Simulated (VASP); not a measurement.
# NaCa3 (Pm-3m) in VASP: relaxation of volume and atoms at fixed shape with r2SCAN

Aim: the relaxation of volume and atoms at fixed shape of NaCa3 with r2SCAN.

All numbers are computed with VASP 6.6.1; they aren't measurements. Logs are shortened: lines on timing, memory, paths and dates and some standing lists are left out, and cuts for length are marked.

### 1 The cell of the first run

Symmetry: Pm-3m, No. 221, cubic system. Conventional cell: a = 5.540 Å, b = 5.540 Å, c = 5.540 Å, α = 90.00°, β = 90.00°, γ = 90.00°. Na (site symmetry m-3m) has 12 Ca at 3.92 Å within 5.1 Å. Ca (site symmetry 4/mmm) has 4 Na at 3.92 Å and 8 Ca at 3.92 Å within 5.1 Å.

### 2 Relaxation of volume and atoms at fixed shape, r2SCAN

POSCAR reads:

```
NaCa3
1.0
    5.5400000000      0.0000000000      0.0000000000
    0.0000000000      5.5400000000      0.0000000000
    0.0000000000      0.0000000000      5.5400000000
Na Ca
1 3
Direct
    0.0000000000      0.0000000000      0.0000000000
    0.0000000000      0.5000000000      0.5000000000
    0.5000000000      0.0000000000      0.5000000000
    0.5000000000      0.5000000000      0.0000000000
```

INCAR.step1 reads:

```
  PREC = Accurate
  ENCUT = 600
  ISMEAR = 0
  SIGMA = 0.1
  LREAL = F
  LASPH = T
  NELM = 100
  GGA = PE
  ALGO = Normal
  EDIFF = 1E-4
  LWAVE = T
  LCHARG = F
```

INCAR.step2 reads:

```
  PREC = Accurate
  ENCUT = 600
  EDIFF = 1E-7
  ISMEAR = 0
  SIGMA = 0.1
  LREAL = F
  LASPH = T
  NELM = 100
  ALGO = Normal
  ISIF = 8
  LWAVE = F
  LCHARG = F
  METAGGA = R2SCAN
  LMIXTAU = T
  IBRION = 2
  NSW = 80
  EDIFFG = -0.01
  ISTART = 1
```

KPOINTS reads:

```
regular mesh
0
Gamma
  4 4 4
```

Potentials or basis: VASP PAW PBE potentials, release 64 (Na_pv, Ca_sv).

Command:

```sh
$ cat potpaw_PBE.64/Na_pv/POTCAR potpaw_PBE.64/Ca_sv/POTCAR > POTCAR
$ cp INCAR.step1 INCAR
$ mpirun -np 1 vasp_std > vasp.out
$ cp INCAR.step2 INCAR
$ mpirun -np 1 vasp_std > vasp.out
```

OUTCAR:

```text
PREC = Accurate
   ENCUT = 600
   EDIFF = 1E-7
   ISMEAR = 0
   LREAL = F
   LASPH = T
   NELM = 100
   ISIF = 8
   METAGGA = R2SCAN
   IBRION = 2
   NSW = 80
   EDIFFG = -0.01
   ISTART = 1

 ion  position               nearest neighbor table
   1  0.000  0.000  0.000-
   2  0.000  0.500  0.500-
   3  0.500  0.000  0.500-
   4  0.500  0.500  0.000-

  LATTYP: Found a simple cubic cell.
 ALAT       =     5.5400000000

  Lattice vectors:

 A1 = (   5.5400000000,   0.0000000000,   0.0000000000)
 A2 = (   0.0000000000,   5.5400000000,   0.0000000000)
 A3 = (   0.0000000000,   0.0000000000,   5.5400000000)

Analysis of symmetry for initial positions (statically):
=====================================================================
 Subroutine PRICEL returns:
 Original cell was already a primitive cell.

 Routine SETGRP: Setting up the symmetry group for a
 simple cubic supercell.

 Subroutine GETGRP returns: Found 48 space group operations
 (whereof 48 operations were pure point group operations)
 out of a pool of 48 trial point group operations.

The static configuration has the point symmetry O_h .

Analysis of symmetry for dynamics (positions and initial velocities):
=====================================================================
 Subroutine PRICEL returns:
 Original cell was already a primitive cell.

 Routine SETGRP: Setting up the symmetry group for a
 simple cubic supercell.

 Subroutine GETGRP returns: Found 48 space group operations
 (whereof 48 operations were pure point group operations)
 out of a pool of 48 trial point group operations.

The dynamic configuration has the point symmetry O_h .

 Subroutine INISYM returns: Found 48 space group operations
 (whereof 48 operations are pure point group operations),
 and found     1 'primitive' translations

----------------------------------------------------------------------------------------

                                     Primitive cell

  volume of cell :     170.0315

  direct lattice vectors                    reciprocal lattice vectors
     5.540000000  0.000000000  0.000000000     0.180505415  0.000000000  0.000000000
     0.000000000  5.540000000  0.000000000     0.000000000  0.180505415  0.000000000
     0.000000000  0.000000000  5.540000000     0.000000000  0.000000000  0.180505415

  length of vectors
     5.540000000  5.540000000  5.540000000     0.180505415  0.180505415  0.180505415

  position of ions in fractional coordinates (direct lattice)
     0.000000000  0.000000000  0.000000000
     0.000000000  0.500000000  0.500000000
     0.500000000  0.000000000  0.500000000
     0.500000000  0.500000000  0.000000000

  ion indices of the primitive-cell ions
   primitive index   ion index
                 1           1
                 2           2
                 3           3
                 4           4

----------------------------------------------------------------------------------------

 KPOINTS: regular mesh

Automatic generation of k-mesh.
 Grid dimensions read from file:
 generate k-points for:    4    4    4

 Generating k-lattice:

  Cartesian coordinates                     Fractional coordinates (reciprocal lattice)
     0.045126354  0.000000000  0.000000000     0.250000000  0.000000000  0.000000000
     0.000000000  0.045126354  0.000000000     0.000000000  0.250000000  0.000000000
     0.000000000  0.000000000  0.045126354     0.000000000  0.000000000  0.250000000

  Length of vectors
     0.045126354  0.045126354  0.045126354

  Shift w.r.t. Gamma in fractional coordinates (k-lattice)
     0.000000000  0.000000000  0.000000000

 Subroutine IBZKPT returns following result:
 ===========================================

 Found     10 irreducible k-points:

 Following reciprocal coordinates:
            Coordinates               Weight
  0.000000  0.000000  0.000000      1.000000
  0.250000  0.000000  0.000000      6.000000
  0.500000  0.000000  0.000000      3.000000
  0.250000  0.250000  0.000000     12.000000
  0.500000  0.250000  0.000000     12.000000
  0.500000  0.500000  0.000000      3.000000
  0.250000  0.250000  0.250000      8.000000
  0.500000  0.250000  0.250000     12.000000
  0.500000  0.500000  0.250000      6.000000
  0.500000  0.500000  0.500000      1.000000
   k-points           NKPTS =     10   k-points in BZ     NKDIM =     10   number of bands    NBANDS=     22
   number of dos      NEDOS =    301   number of ions     NIONS =      4
   total plane-waves  NPLWV = 110592
   dimension x,y,z NGX =    48 NGY =   48 NGZ =   48
   dimension x,y,z NGXF=    96 NGYF=   96 NGZF=   96
   ions per type =               1   3
   NGX,Y,Z   is equivalent  to a cutoff of  14.40, 14.40, 14.40 a.u.
   NGXF,Y,Z  is equivalent  to a cutoff of  28.81, 28.81, 28.81 a.u.
 SYSTEM =  unknown system
   PREC   = accura    normal or accurate (medium, high low for compatibility)
   ISTART =      1    job   : 0-new  1-cont  2-samecut
   ICHARG =      0    charge: 1-file 2-atom 10-const
   ISPIN  =      1    spin polarized calculation?
   LNONCOLLINEAR =      F non collinear calculations
   LSORBIT =      F    spin-orbit coupling
   LASPH  =      T    aspherical Exc in radial PAW
   ENCUT  =  600.0 eV  44.10 Ry    6.64 a.u.  11.06 11.06 11.06*2*pi/ulx,y,z
   NELM   =    100;   NELMIN=  2; NELMDL=  0     # of ELM steps
   EDIFF  = 0.1E-06   stopping-criterion for ELM
   LREAL  =      F    real-space projection
   EDIFFG = -.1E-01   stopping-criterion for IOM
   NSW    =     80    number of steps for IOM
   IBRION =      2    ionic relax: 0-MD 1-quasi-New 2-CG
   NFREE  =      1    steps in history (QN), initial steepest desc. (CG)
   ISIF   =      8    stress and relaxation
   ISYM   =      2    0-nonsym 1-usesym 2-fastsym
   POTIM  = 0.5000    time-step for ionic-motion
   TEBEG  =    0.0;   TEEND  =   0.0 temperature during run
   PSTRESS=    0.0 pullay stress
   NELECT =      37.0000    total number of electrons
   NUPDOWN=      -1.0000    fix difference up-down
   EMIN   =  10.00;   EMAX   =-10.00  energy-range for DOS
   EFERMI =   0.00;   METHOD = LEGACY
   ISMEAR =     0;   SIGMA  =   0.10  broadening in eV -4-tet -1-fermi 0-gaus
   EFERMI_NEDOS =   21; number of points for ismear=-14 and -15
   IALGO  =     38    algorithm
   IMIX   =      4    mixing-type and parameters
     AMIX     =   0.40;   BMIX     =  1.00
     AMIX_MAG =   1.60;   BMIX_MAG =  1.00
  volume/ion in A,a.u.               =      42.51       286.86
  Fermi-wavevector in a.u.,A,eV,Ry     =   0.984689  1.860792 13.192371  0.969612
  Thomas-Fermi vector in A             =   2.115940
   LORBIT       =      0    0 simple, 1 ext, 2 COOP (PROOUT), +10 PAW based schemes
   METAGGA = R2SCAN    functional components
   LHFCALC =     F    Hartree Fock is set to
   AEXX    =    0.0000 exact exchange contribution
   IVDW    =     0    specifies the selected vdW correction
   LEPSILON=     F    determine dielectric tensor
   LRPA    =     F    only Hartree local field effects (RPA)
 conjugate gradient relaxation of ions
 non-spin polarized calculation
 Gauss-broadening in eV      SIGMA  =   0.10
  energy-cutoff  :      600.00
  volume of cell :      170.03
 maximum number of plane-waves:      5702
 NGX is ok and might be reduce to    48
   NGX = 23   NGY = 23   NGZ = 23

--------------------------------------- Ionic step        1  -------------------------------------------

 number of electron      37.0000009 magnetization

 Free energy of the ion-electron system (eV)
  ---------------------------------------------------
  ext. energy  EPLUGINS =         0.00000000
  ---------------------------------------------------
  free energy    TOTEN  =       -24.37406331 eV

  energy without entropy =      -24.34639029  energy(sigma->0) =      -24.36022680

------------------------ aborting loop because EDIFF is reached ----------------------------------------

  FORCE on cell =-STRESS in cart. coord.  units (eV):
  Direction    XX          YY          ZZ          XY          YZ          ZX
  --------------------------------------------------------------------------------------
  -------------------------------------------------------------------------------------
  Total       -0.2140358     -0.2140358     -0.2140358      0.0000000     -0.0000000      0.0000000
  in kB       -2.0168230     -2.0168230     -2.0168230      0.0000000     -0.0000000      0.0000000
  external PRESSURE =      -2.0168230 kB  Pullay stress =       0.0000000 kB

 VOLUME and BASIS-vectors are now :
 -----------------------------------------------------------------------------
  energy-cutoff  :      600.00
  volume of cell :      170.03
      direct lattice vectors                 reciprocal lattice vectors
     5.540000000  0.000000000  0.000000000     0.180505415  0.000000000  0.000000000
     0.000000000  5.540000000  0.000000000     0.000000000  0.180505415  0.000000000
     0.000000000  0.000000000  5.540000000     0.000000000  0.000000000  0.180505415
[... 39 lines left out ...]
 POSITION                                       TOTAL-FORCE (eV/Angst)
 -----------------------------------------------------------------------------------
      0.00000      0.00000      0.00000         0.000000      0.000000      0.000000
      0.00000      2.76285      2.76285         0.000000      0.000000      0.000000
      2.76285      0.00000      2.76285         0.000000      0.000000      0.000000
      2.76285      2.76285      0.00000         0.000000      0.000000      0.000000
 -----------------------------------------------------------------------------------
    total drift:                                0.000000     -0.000000     -0.000000

  FREE ENERGIE OF THE ION-ELECTRON SYSTEM (eV)
  ---------------------------------------------------
  free  energy   TOTEN  =       -24.3753296740 eV

  energy  without entropy=      -24.3478315329  energy(sigma->0) =      -24.36158060

--------------------------------------- Ionic step        3  -------------------------------------------

 number of electron      37.0000009 magnetization

 Free energy of the ion-electron system (eV)
  ---------------------------------------------------
  ext. energy  EPLUGINS =         0.00000000
  ---------------------------------------------------
  free energy    TOTEN  =       -24.37554410 eV

  energy without entropy =      -24.34810769  energy(sigma->0) =      -24.36182589

 E-fermi :   1.5117     XC(G=0):  -7.8628

 val. band max:        1.5037496027   @ k =   0.2500   0.0000   0.0000
 cond. band min:       1.6414616151   @ k =   0.5000   0.2500   0.2500
 fundamental gap:      0.1377120124
 Fermi energy:         1.5117358042

 k-point     1 :       0.0000    0.0000    0.0000
  band No.  band energies     occupation
      1     -42.5494      2.00000
      2     -42.5350      2.00000
      3     -42.5350      2.00000
      4     -23.6858      2.00000
      5     -23.6858      2.00000
      6     -23.6858      2.00000
[... 14 lines left out ...]
     21       2.6223      0.00000
     22       2.6238      0.00000
[... 245 lines left out ...]
 POSITION                                       TOTAL-FORCE (eV/Angst)
 -----------------------------------------------------------------------------------
      0.00000      0.00000      0.00000         0.000000      0.000000      0.000000
      0.00000      2.76026      2.76026         0.000000      0.000000      0.000000
      2.76026      0.00000      2.76026         0.000000      0.000000      0.000000
      2.76026      2.76026      0.00000         0.000000      0.000000      0.000000
 -----------------------------------------------------------------------------------
    total drift:                                0.000000     -0.000000     -0.000000

  FREE ENERGIE OF THE ION-ELECTRON SYSTEM (eV)
  ---------------------------------------------------
  free  energy   TOTEN  =       -24.3755440998 eV

  energy  without entropy=      -24.3481076893  energy(sigma->0) =      -24.36182589

 reached required accuracy - stopping structural energy minimisation
```

Wall time 5 min (1 thread of Intel Xeon Platinum 8488C (Sapphire Rapids), shared host); peak memory 0.38 GiB.

Results:

```yaml
Free_energy: -24.3755 eV
Relaxed_volume: 42.06 Å³/atom
Relaxed_cell: a = 5.521 Å, b = 5.521 Å, c = 5.521 Å, α = 90.00°, β = 90.00°, γ = 90.00°
Space_group_after_relaxing_to_0.1_Å: Pm-3m (No. 221)
Energy_gained_by_relaxing: 0.4 meV/atom
Ionic_steps: 3
Pressure_after_relaxing: 0.0 GPa
```

The path:
```csv
step,energy change (eV),largest force (eV/Å),pressure (GPa),volume (Å³)
1,0.0000,0.0000,-0.20,170.03
2,-0.0013,0.0000,-0.08,168.72
3,-0.0015,0.0000,-0.04,168.24
```

Final structure:
```
Na Ca
1.0
     5.52052    0.00000    0.00000
     0.00000    5.52052    0.00000
     0.00000    0.00000    5.52052
Na Ca
1 3
Direct
  0.00000 0.00000 0.00000
  0.00000 0.50000 0.50000
  0.50000 0.00000 0.50000
  0.50000 0.50000 0.00000
```

Levels at points of the mesh, in eV from the Fermi level:
```
           k point  band 17  band 18  band 19  band 20  band 21  band 22
(0.00, 0.00, 0.00)    -0.41     0.22     0.22     1.11     1.11     1.11
(0.50, 0.00, 0.00)    -2.53     0.25     0.86     0.86     1.04     1.26
(0.50, 0.50, 0.00)    -1.49    -1.48    -1.23     1.05     1.20     1.60
(0.50, 0.50, 0.50)    -0.61    -0.61    -0.61    -0.31    -0.07    -0.07
```

Caveat: the highest band is partly filled, so the run has too few bands; the PAW data sets were made with another functional, which shifts forces and pressure a little.
